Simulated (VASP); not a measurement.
# LiMg (Pm-3m) in VASP: a series of runs, part 2 of 3

VASP 6.6.1. The steps go on from the part before.

## Step 4: Electric field gradients, PBEsol (13.94 Å³/atom)

This run uses another cell than the first one, of 13.94 Å³/atom.

INCAR reads:

```
SYSTEM = LiMg
PREC = Accurate
ENCUT = 520
EDIFF = 1E-8
ISMEAR = -1
SIGMA = 0.05
LREAL = .False.
LASPH = .True.
NELM = 80
ALGO = Normal
ISIF = 2
LWAVE = .False.
LCHARG = .False.
GGA = PS
LEFG = .True.
NBANDS = 10
```

KPOINTS reads:

```
regular mesh
0
Gamma
  11 11 11
  0 0 0
```

POSCAR reads:

```
LiMg
1.0
    3.0324816227      0.0000000000      0.0000000000
    0.0000000000      3.0324816227      0.0000000000
    0.0000000000      0.0000000000      3.0324816227
Li Mg
1 1
Direct
    0.0000000000      0.0000000000      0.0000000000
    0.5000000000      0.5000000000      0.5000000000
```

Potentials or basis: VASP PAW PBE potentials, release 64 (Li_sv, Mg).

Run with:

```sh
$ cat potpaw_PBE.64/Li_sv/POTCAR potpaw_PBE.64/Mg/POTCAR > POTCAR
$ mpirun -np 1 vasp_std > vasp.out
```

OUTCAR:

```text
SYSTEM = LiMg
   PREC = Accurate
   ENCUT = 520
   EDIFF = 1E-8
   ISMEAR = -1
   LREAL = .False.
   LASPH = .True.
   NELM = 80
   ISIF = 2
   GGA = PS

 ion  position               nearest neighbor table
   1  0.000  0.000  0.000-   2 2.63   2 2.63   2 2.63   2 2.63   2 2.63   2 2.63   2 2.63   2 2.63

   2  0.500  0.500  0.500-   1 2.63   1 2.63   1 2.63   1 2.63   1 2.63   1 2.63   1 2.63   1 2.63

  LATTYP: Found a simple cubic cell.
 ALAT       =     3.0324816227

  Lattice vectors:

 A1 = (   3.0324816227,   0.0000000000,   0.0000000000)
 A2 = (   0.0000000000,   3.0324816227,   0.0000000000)
 A3 = (   0.0000000000,   0.0000000000,   3.0324816227)

Analysis of symmetry for initial positions (statically):
=====================================================================
 Subroutine PRICEL returns:
 Original cell was already a primitive cell.

 Routine SETGRP: Setting up the symmetry group for a
 simple cubic supercell.

 Subroutine GETGRP returns: Found 48 space group operations
 (whereof 48 operations were pure point group operations)
 out of a pool of 48 trial point group operations.

The static configuration has the point symmetry O_h .

Analysis of symmetry for dynamics (positions and initial velocities):
=====================================================================
 Subroutine PRICEL returns:
 Original cell was already a primitive cell.

 Routine SETGRP: Setting up the symmetry group for a
 simple cubic supercell.

 Subroutine GETGRP returns: Found 48 space group operations
 (whereof 48 operations were pure point group operations)
 out of a pool of 48 trial point group operations.

The dynamic configuration has the point symmetry O_h .

 Subroutine INISYM returns: Found 48 space group operations
 (whereof 48 operations are pure point group operations),
 and found     1 'primitive' translations

----------------------------------------------------------------------------------------

                                     Primitive cell

  volume of cell :      27.8865

  direct lattice vectors                    reciprocal lattice vectors
     3.032481623  0.000000000  0.000000000     0.329762922  0.000000000  0.000000000
     0.000000000  3.032481623  0.000000000     0.000000000  0.329762922  0.000000000
     0.000000000  0.000000000  3.032481623     0.000000000  0.000000000  0.329762922

  length of vectors
     3.032481623  3.032481623  3.032481623     0.329762922  0.329762922  0.329762922

  position of ions in fractional coordinates (direct lattice)
     0.000000000  0.000000000  0.000000000
     0.500000000  0.500000000  0.500000000

  ion indices of the primitive-cell ions
   primitive index   ion index
                 1           1
                 2           2

----------------------------------------------------------------------------------------

 KPOINTS: regular mesh

Automatic generation of k-mesh.
 Grid dimensions read from file:
 generate k-points for:   11   11   11

 Generating k-lattice:

[... 77 lines left out ...]
   EFERMI_NEDOS =   21; number of points for ismear=-14 and -15
   IALGO  =     38    algorithm
   IMIX   =      4    mixing-type and parameters
     AMIX     =   0.40;   BMIX     =  1.00
     AMIX_MAG =   1.60;   BMIX_MAG =  1.00
  volume/ion in A,a.u.               =      13.94        94.09
  Fermi-wavevector in a.u.,A,eV,Ry     =   0.923138  1.744478 11.594665  0.852184
  Thomas-Fermi vector in A             =   2.048742
   LORBIT       =      0    0 simple, 1 ext, 2 COOP (PROOUT), +10 PAW based schemes
   GGA     = PS    functional components
   LHFCALC =     F    Hartree Fock is set to
   AEXX    =    0.0000 exact exchange contribution
   IVDW    =     0    specifies the selected vdW correction
   LEPSILON=     F    determine dielectric tensor
   LRPA    =     F    only Hartree local field effects (RPA)
 non-spin polarized calculation
  energy-cutoff  :      520.00
  volume of cell :       27.89
 maximum number of plane-waves:       763
 NGX is ok and might be reduce to    24
   NGX = 11   NGY = 11   NGZ = 11

 number of electron       5.0000009 magnetization

 Free energy of the ion-electron system (eV)
  ---------------------------------------------------
  ext. energy  EPLUGINS =         0.00000000
  ---------------------------------------------------
  free energy    TOTEN  =        -3.30221919 eV

  energy without entropy =       -3.29550110  energy(sigma->0) =       -3.29886015

 E-fermi :   3.4230     XC(G=0):  -9.2286

 val. band max:        3.3963460744   @ k =   0.3636   0.2727   0.0909
 cond. band min:       3.5827557193   @ k =   0.4545   0.3636   0.2727
 fundamental gap:      0.1864096448
 Fermi energy:         3.4229887810

 k-point     1 :       0.0000    0.0000    0.0000
  band No.  band energies     occupation
      1     -41.4736      2.00000
      2      -3.0352      2.00000
      3      10.1022      0.00000
      4      10.1022      0.00000
      5      10.1022      0.00000
      6      10.3442      0.00000
      7      10.3442      0.00000
      8      20.7226      0.00000
      9      23.8741      0.00000
     10      23.8741      0.00000
[... 287 lines left out ...]
 k-point    24 :       0.2727    0.0909    0.0909
  band No.  band energies     occupation
      1     -41.4669      2.00000
      2      -1.8234      2.00000
      3       4.4010      0.00000
      4       8.8315      0.00000
      5      10.7746      0.00000
      6      13.8867      0.00000
      7      16.5361      0.00000
      8      16.8345      0.00000
      9      17.4653      0.00000
     10      21.3704      0.00000

 [... further k-points ...]

------------------------ aborting loop because EDIFF is reached ----------------------------------------

  FORCE on cell =-STRESS in cart. coord.  units (eV):
  Direction    XX          YY          ZZ          XY          YZ          ZX
  --------------------------------------------------------------------------------------
  -------------------------------------------------------------------------------------
  Total        3.1752108      3.1752108      3.1752108     -0.0000000     -0.0000000     -0.0000000
  in kB      182.4267905    182.4267905    182.4267905     -0.0000000     -0.0000000     -0.0000000
  external PRESSURE =     182.4267905 kB  Pullay stress =       0.0000000 kB

 VOLUME and BASIS-vectors are now :
 -----------------------------------------------------------------------------
  energy-cutoff  :      520.00
  volume of cell :       27.89
      direct lattice vectors                 reciprocal lattice vectors
     3.032481623  0.000000000  0.000000000     0.329762922  0.000000000  0.000000000
     0.000000000  3.032481623  0.000000000     0.000000000  0.329762922  0.000000000
     0.000000000  0.000000000  3.032481623     0.000000000  0.000000000  0.329762922

 POSITION                                       TOTAL-FORCE (eV/Angst)
 -----------------------------------------------------------------------------------
      0.00000      0.00000      0.00000         0.000000      0.000000      0.000000
      1.51624      1.51624      1.51624         0.000000      0.000000      0.000000
 -----------------------------------------------------------------------------------
    total drift:                                0.000000      0.000000      0.000000

  FREE ENERGIE OF THE ION-ELECTRON SYSTEM (eV)
  ---------------------------------------------------
  free  energy   TOTEN  =        -3.3022191902 eV

  energy  without entropy=       -3.2955011019  energy(sigma->0) =       -3.29886015

 Electric field gradients (V/A^2)
---------------------------------------------------------------------
 ion       V_xx      V_yy      V_zz      V_xy      V_xz      V_yz
---------------------------------------------------------------------
   1      -0.000     0.000    -0.000     0.000     0.000     0.000
   2      -0.000    -0.000    -0.000    -0.000     0.000    -0.000
---------------------------------------------------------------------

 Electric field gradients after diagonalization (V/A^2)
 (convention: |V_zz| > |V_xx| > |V_yy|)
----------------------------------------------------------------------
 ion       V_xx      V_yy      V_zz     asymmetry (V_yy - V_xx)/ V_zz
----------------------------------------------------------------------
   1      -0.000     0.000    -0.000      -1.162
   2      -0.000    -0.000    -0.000      -0.122
----------------------------------------------------------------------

           NMR quadrupolar parameters

 Cq : quadrupolar parameter    Cq=e*Q*V_zz/h
 eta: asymmetry parameters     (V_yy - V_xx)/ V_zz
 Q  : nuclear electric quadrupole moment in mb (millibarn)
----------------------------------------------------------------------
 ion       Cq(MHz)       eta       Q (mb)
----------------------------------------------------------------------
   1      -0.000      -1.162       1.000
   2      -0.000      -0.122       1.000
----------------------------------------------------------------------
```

OSZICAR:

```text
N       E                     dE             d eps       ncg     rms          rms(c)
DAV:   1     0.325465316433E+01    0.32547E+01   -0.14127E+03  1120   0.395E+02
DAV:   2    -0.317182723236E+01   -0.64265E+01   -0.61032E+01  1500   0.640E+01
DAV:   3    -0.333763801481E+01   -0.16581E+00   -0.16542E+00  1456   0.768E+00
DAV:   4    -0.334160695351E+01   -0.39689E-02   -0.39675E-02  1492   0.111E+00
DAV:   5    -0.334167915474E+01   -0.72201E-04   -0.72199E-04  1424   0.118E-01    0.938E-01
DAV:   6    -0.331863114646E+01    0.23048E-01   -0.50225E-03  1268   0.378E-01    0.587E-01
DAV:   7    -0.330221138581E+01    0.16420E-01   -0.17571E-02  1184   0.729E-01    0.335E-02
DAV:   8    -0.330221724037E+01   -0.58546E-05   -0.13869E-04  1498   0.746E-02    0.686E-03
DAV:   9    -0.330221918652E+01   -0.19462E-05   -0.11105E-05  1476   0.190E-02    0.450E-03
DAV:  10    -0.330221927419E+01   -0.87672E-07   -0.90148E-07  1414   0.644E-03    0.192E-03
DAV:  11    -0.330221921116E+01    0.63035E-07   -0.14072E-07  1530   0.279E-03    0.458E-04
DAV:  12    -0.330221919352E+01    0.17635E-07   -0.23365E-08  1290   0.993E-04    0.279E-05
DAV:  13    -0.330221919022E+01    0.32979E-08   -0.27833E-09   756   0.393E-04
   1 F= -.33022192E+01 E0= -.32988601E+01  d E =-.671809E-02
```

It took 10 s on 1 thread of Intel Xeon 8259CL, shared host; peak memory 0.15 GiB.

What came out:

```yaml
Free_energy: -3.3022 eV
Band_gap_on_the_k_mesh: zero (an odd number of electrons rules out a gap without spin polarisation)
Largest_electric_field_gradient_by_atom: zero within the noise of the run
```

Caveat: the cutoff is under 1.25 times the usual one of these potentials, so pressure, stress and relaxed cells hold a basis-set (Pulay) error; the PAW data sets were made with another functional, which shifts forces and pressure a little.

[end of part 2 of 3]
